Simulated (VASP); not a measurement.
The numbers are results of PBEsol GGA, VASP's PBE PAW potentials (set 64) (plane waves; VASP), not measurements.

A VASP calculation is set up with these files.

**POSCAR**
```
TiO2
1
    4.4030330004     0.0000000000     0.0000000000
    0.0000000000     4.4030330004     0.0000000000
    0.0000000000     0.0000000000     2.8209171201
Ti O
2 4
Direct
  0.0000000000   0.0000000000   0.0000000000
  0.5000000000   0.5000000000   0.5000000000
  0.3042739739   0.3042739739   0.0000000000
  0.8042739739   0.1957260261   0.5000000000
  0.1957260261   0.8042739739   0.5000000000
  0.6957260261   0.6957260261   0.0000000000
```

INCAR:
```
SYSTEM  =  TiO2
PREC  =  Accurate; ENCUT  =  620; LREAL  =  .FALSE.
LASPH  =  .TRUE.
EDIFF  =  1E-6; NELM  =  100; ALGO  =  Normal
LMAXMIX  =  4
ISMEAR  =  0; SIGMA  =  0.05
GGA  =  PS
IBRION  =  2; NSW  =  40; ISIF  =  4
EDIFFG  =  -0.005
LWAVE  =  .FALSE.; LCHARG  =  .FALSE.
```

File KPOINTS:
```
kpoints
0
Gamma
  6 6 8
0 0 0
```

POTCAR, in this order: Ti_sv O (PBE.64 set). Program: vasp_std.

What VASP printed:

### OSZICAR
```
       N       E                     dE             d eps       ncg     rms          rms(c)
DAV:   1     0.741896069939E+03    0.74190E+03   -0.28078E+04  2808   0.235E+03
DAV:   2     0.672922332384E+02   -0.67460E+03   -0.65376E+03  2948   0.643E+02
DAV:   3    -0.641774952996E+02   -0.13147E+03   -0.12649E+03  4452   0.234E+02
DAV:   4    -0.704283051520E+02   -0.62508E+01   -0.62418E+01  3676   0.544E+01
DAV:   5    -0.706692381240E+02   -0.24093E+00   -0.24086E+00  3996   0.944E+00    0.393E+01
DAV:   6    -0.552388457861E+02    0.15430E+02   -0.97383E+01  3388   0.109E+02    0.134E+01
DAV:   7    -0.552590748583E+02   -0.20229E-01   -0.10918E+01  3876   0.278E+01    0.101E+01
DAV:   8    -0.553083201874E+02   -0.49245E-01   -0.17839E+00  3568   0.142E+01    0.267E+00
DAV:   9    -0.552546542257E+02    0.53666E-01   -0.71124E-01  3556   0.880E+00    0.124E+00
DAV:  10    -0.552579913282E+02   -0.33371E-02   -0.78878E-02  3500   0.235E+00    0.254E-01
DAV:  11    -0.552576036984E+02    0.38763E-03   -0.97281E-03  3844   0.815E-01    0.572E-02
DAV:  12    -0.552576105219E+02   -0.68235E-05   -0.56408E-04  3592   0.249E-01    0.374E-02
DAV:  13    -0.552576060117E+02    0.45102E-05   -0.81309E-05  3952   0.673E-02    0.830E-03
DAV:  14    -0.552576063565E+02   -0.34481E-06   -0.56105E-06  3180   0.212E-02
   1 F= -.55257606E+02 E0= -.55257606E+02  d E =-.552576E+02
       N       E                     dE             d eps       ncg     rms          rms(c)
DAV:   1    -0.554151542300E+02   -0.15755E+00   -0.42423E+01  2808   0.538E+01    0.339E+00
DAV:   2    -0.553594736937E+02    0.55681E-01   -0.12773E+00  3024   0.101E+01    0.214E+00
DAV:   3    -0.552797177981E+02    0.79756E-01   -0.17515E-01  3148   0.431E+00    0.322E-01
DAV:   4    -0.552820097596E+02   -0.22920E-02   -0.31012E-02  3108   0.150E+00    0.156E-01
DAV:   5    -0.552819052635E+02    0.10450E-03   -0.14850E-03  3792   0.347E-01    0.994E-02
DAV:   6    -0.552817804211E+02    0.12484E-03   -0.42836E-04  3268   0.202E-01    0.180E-02
DAV:   7    -0.552817897614E+02   -0.93403E-05   -0.77546E-05  3252   0.622E-02    0.133E-02
DAV:   8    -0.552817888930E+02    0.86836E-06   -0.39478E-06  2728   0.185E-02
   2 F= -.55281789E+02 E0= -.55281789E+02  d E =-.241825E-01
       N       E                     dE             d eps       ncg     rms          rms(c)
DAV:   1    -0.553297443743E+02   -0.47955E-01   -0.74798E+00  2800   0.226E+01    0.141E+00
DAV:   2    -0.553208681603E+02    0.88762E-02   -0.23186E-01  2960   0.433E+00    0.910E-01
DAV:   3    -0.553077270066E+02    0.13141E-01   -0.31152E-02  3272   0.173E+00    0.273E-01
DAV:   4    -0.553071376577E+02    0.58935E-03   -0.71806E-03  3596   0.775E-01    0.696E-02
DAV:   5    -0.553070906714E+02    0.46986E-04   -0.52092E-04  3096   0.215E-01    0.436E-02
DAV:   6    -0.553070751886E+02    0.15483E-04   -0.81397E-05  3492   0.694E-02    0.105E-02
DAV:   7    -0.553070761448E+02   -0.95619E-06   -0.11534E-05  2972   0.272E-02    0.509E-03
DAV:   8    -0.553070760834E+02    0.61405E-07   -0.93024E-07  1800   0.997E-03
   3 F= -.55307076E+02 E0= -.55307076E+02  d E =-.494697E-01
       N       E                     dE             d eps       ncg     rms          rms(c)
DAV:   1    -0.553070818331E+02   -0.56883E-05   -0.57910E-03  2828   0.629E-01    0.391E-02
DAV:   2    -0.553070745842E+02    0.72488E-05   -0.17594E-04  3044   0.121E-01    0.252E-02
DAV:   3    -0.553070641561E+02    0.10428E-04   -0.22690E-05  3188   0.472E-02    0.585E-03
DAV:   4    -0.553070640654E+02    0.90688E-07   -0.46717E-06  2780   0.189E-02
   4 F= -.55307064E+02 E0= -.55307064E+02  d E =-.494577E-01
       N       E                     dE             d eps       ncg     rms          rms(c)
DAV:   1    -0.553096874235E+02   -0.26233E-02   -0.27245E-01  2836   0.519E+00    0.345E-01
DAV:   2    -0.553089300205E+02    0.75740E-03   -0.11590E-02  3112   0.896E-01    0.199E-01
DAV:   3    -0.553083347976E+02    0.59522E-03   -0.12223E-03  3500   0.338E-01    0.558E-02
DAV:   4    -0.553082920832E+02    0.42714E-04   -0.24892E-04  3808   0.148E-01    0.154E-02
DAV:   5    -0.553082913078E+02    0.77541E-06   -0.20053E-05  3464   0.453E-02    0.713E-03
DAV:   6    -0.553082911256E+02    0.18220E-06   -0.11787E-06  1820   0.112E-02
   5 F= -.55308291E+02 E0= -.55308291E+02  d E =-.122706E-02
       N       E                     dE             d eps       ncg     rms          rms(c)
DAV:   1    -0.553085031558E+02   -0.21185E-03   -0.27719E-02  2844   0.165E+00    0.110E-01
DAV:   2    -0.553084262746E+02    0.76881E-04   -0.11860E-03  3136   0.287E-01    0.633E-02
DAV:   3    -0.553083663547E+02    0.59920E-04   -0.12630E-04  3524   0.109E-01    0.183E-02
DAV:   4    -0.553083615921E+02    0.47626E-05   -0.26499E-05  3692   0.484E-02    0.494E-03
DAV:   5    -0.553083614835E+02    0.10866E-06   -0.17017E-06  1928   0.147E-02
   6 F= -.55308361E+02 E0= -.55308361E+02  d E =-.129742E-02
       N       E                     dE             d eps       ncg     rms          rms(c)
DAV:   1    -0.553083624163E+02   -0.82420E-06   -0.19476E-04  2856   0.138E-01    0.918E-03
DAV:   2    -0.553083619748E+02    0.44151E-06   -0.85469E-06  3040   0.236E-02
   7 F= -.55308362E+02 E0= -.55308362E+02  d E =-.129791E-02
       N       E                     dE             d eps       ncg     rms          rms(c)
DAV:   1    -0.553083740925E+02   -0.11676E-04   -0.57902E-03  2832   0.756E-01    0.515E-02
DAV:   2    -0.553083568715E+02    0.17221E-04   -0.25447E-04  3160   0.132E-01    0.297E-02
DAV:   3    -0.553083438734E+02    0.12998E-04   -0.27363E-05  3572   0.505E-02    0.921E-03
DAV:   4    -0.553083426515E+02    0.12218E-05   -0.60450E-06  3028   0.236E-02    0.234E-03
DAV:   5    -0.553083426390E+02    0.12537E-07   -0.52065E-07  1668   0.859E-03
   8 F= -.55308343E+02 E0= -.55308343E+02  d E =-.127857E-02
       N       E                     dE             d eps       ncg     rms          rms(c)
DAV:   1    -0.553083805232E+02   -0.37872E-04   -0.39280E-03  2836   0.623E-01    0.414E-02
DAV:   2    -0.553083697757E+02    0.10748E-04   -0.16867E-04  3112   0.108E-01    0.239E-02
DAV:   3    -0.553083612877E+02    0.84880E-05   -0.17886E-05  3500   0.408E-02    0.690E-03
DAV:   4    -0.553083605640E+02    0.72364E-06   -0.34913E-06  2664   0.182E-02
   9 F= -.55308361E+02 E0= -.55308361E+02  d E =-.129650E-02
       N       E                     dE             d eps       ncg     rms          rms(c)
DAV:   1    -0.553083956988E+02   -0.34411E-04   -0.95876E-03  2804   0.808E-01    0.508E-02
DAV:   2    -0.553083833384E+02    0.12360E-04   -0.29075E-04  3000   0.156E-01    0.326E-02
DAV:   3    -0.553083659023E+02    0.17436E-04   -0.37929E-05  3180   0.613E-02    0.752E-03
DAV:   4    -0.553083658417E+02    0.60596E-07   -0.79142E-06  2992   0.244E-02
  10 F= -.55308366E+02 E0= -.55308366E+02  d E =-.527768E-05
       N       E                     dE             d eps       ncg     rms          rms(c)
DAV:   1    -0.553083782062E+02   -0.12304E-04   -0.19687E-03  2812   0.366E-01    0.228E-02
DAV:   2    -0.553083752359E+02    0.29702E-05   -0.58770E-05  2988   0.704E-02    0.146E-02
DAV:   3    -0.553083715803E+02    0.36556E-05   -0.82426E-06  3036   0.285E-02    0.312E-03
DAV:   4    -0.553083715514E+02    0.28866E-07   -0.13793E-06  1688   0.112E-02
  11 F= -.55308372E+02 E0= -.55308372E+02  d E =-.109874E-04
```

**OUTCAR**
```
------------------------ aborting loop because EDIFF is reached ----------------------------------------
  FORCE on cell =-STRESS in cart. coord.  units (eV):
  Direction    XX          YY          ZZ          XY          YZ          ZX
  --------------------------------------------------------------------------------------
  Total       12.9996315     12.9996315     13.0084527     -0.0000000      0.0000000      0.0000000
  in kB      380.8442610    380.8442610    381.1026932     -0.0000000      0.0000000      0.0000000
  external PRESSURE =     380.9304051 kB  Pullay stress =       0.0000000 kB
  volume of cell :       54.69
      direct lattice vectors                 reciprocal lattice vectors
     4.370916404 -0.000000000  0.000000000     0.228784975  0.000000000  0.000000000
    -0.000000000  4.370916404  0.000000000     0.000000000  0.228784975  0.000000000
     0.000000000  0.000000000  2.862524461     0.000000000  0.000000000  0.349341993
 POSITION                                       TOTAL-FORCE (eV/Angst)
 -----------------------------------------------------------------------------------
      0.00000     -0.00000      0.00000         0.000000     -0.000000      0.000000
      2.18546      2.18546      1.43126         0.000000     -0.000000      0.000000
      1.31799      1.31799      0.00000         0.002016      0.002016     -0.000000
      3.50345      0.86747      1.43126         0.002016     -0.002016      0.000000
      0.86747      3.50345      1.43126        -0.002016      0.002016     -0.000000
      3.05293      3.05293      0.00000        -0.002016     -0.002016      0.000000
 -----------------------------------------------------------------------------------
    total drift:                                0.000000      0.000000     -0.000000
  FREE ENERGIE OF THE ION-ELECTRON SYSTEM (eV)
  ---------------------------------------------------
  free  energy   TOTEN  =       -55.3083715514 eV

  energy  without entropy=      -55.3083715514  energy(sigma->0) =      -55.30837155

 reached required accuracy - stopping structural energy minimisation
```
(Selected blocks of OUTCAR.)

**CONTCAR**
```
TiO2
   1.00000000000000
     4.3709164042994786   -0.0000000000000000    0.0000000000000000
    -0.0000000000000000    4.3709164042994786    0.0000000000000000
     0.0000000000000000    0.0000000000000000    2.8625244610130745
  Ti              O
     2     4
Direct
     0.0000000000000000    0.0000000000000000    0.0000000000000000
     0.5000000000000000    0.5000000000000000    0.5000000000000000
     0.3015360102575951    0.3015360102575951    0.0000000000000000
     0.8015360102575950    0.1984639897424049    0.5000000000000000
     0.1984639897424049    0.8015360102575950    0.5000000000000000
     0.6984639897424050    0.6984639897424050    0.0000000000000000
```

The compound is TiO2 in the rutile structure. This cell is one point of a volume scan, at 0.88 of the reference volume. Symmetry was kept, so distortions that lower it aren't found.
